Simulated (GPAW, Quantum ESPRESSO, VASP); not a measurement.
## Mn3Si (Fm-3m, 4 atoms in the cell) computed with different codes at matched settings

Self-consistent single point, at a second geometry (lattice scaled by 0.98). First geometry:

```
Mn3Si
1.0
   -2.82192     0.00000     2.82192
    0.00000     2.82192     2.82192
   -2.82192     2.82192     0.00000
Mn Si
3 1
Cartesian
 -1.41096   1.41096   1.41096
 -4.23288   4.23288   4.23288
 -2.82192   2.82192   2.82192
  0.00000   0.00000   0.00000
```
Moments meant for the start (each program seeds them in its own way; μB, in the order of the atoms Mn Mn Mn Si): 4.0 4.0 4.0 0.0.

Shared settings, as Quantum ESPRESSO writes them: occupations = smearing; smearing = fd; degauss = 0.0073499 Ry; nspin = 2; K_POINTS = automatic 7 7 7 0 0 0. Potentials and cutoffs stand in the table.

| code | model | ΔF from the first geometry (meV/atom) | pressure (GPa) | size of the net moment (μB/atom) | cutoff |
|---|---|---|---|---|---|
| Quantum ESPRESSO | LDA (PZ), GBRV 1.5 ultrasoft (LDA) pseudopotentials | -48.4 | -5.35 | 0.35 | 50 Ry |
| VASP | LDA (PZ), VASP's LDA PAW potentials (set 64) | -49.9 | -6.30 | 0.36 | 300 eV |
| GPAW | LDA (Perdew-Wang 92), GPAW PAW datasets LDA (gpaw-data 1.0.1) | -98.4 | -3.97 | 0.36 | 850 eV |

GPAW's energy change is about twice that of the other two programs and too large for its own pressures at the two geometries (-22.05 GPa at the first, -3.97 GPa here). Its run at the first geometry probably ended in another, higher electronic state, so its ΔF is not the effect of the volume alone.

All runs started with the three Mn moments parallel; no other starting order was tried.

The spread over the programs that give each value: ΔF from the first geometry within 50.0 meV/atom; pressure within 2.33 GPa; size of the net moment within 0.01 μB/atom.

In the pressure, GPAW (by 1.38) lies more than 1 GPa from the median of the plane-wave programs.

VASP's run is marked for a possible Pulay error in its stress at this cutoff; no cutoff test was made.

The starting cell comes from a database of computed structures (which also holds hypothetical and non-ambient phases and stackings), without a prior relaxation at this level. For this run, on top of that: lattice scaled by 0.98.

Left out of this page: unnamed code, Elk, FLEUR and SIESTA (not drawn, or without a comparable value).
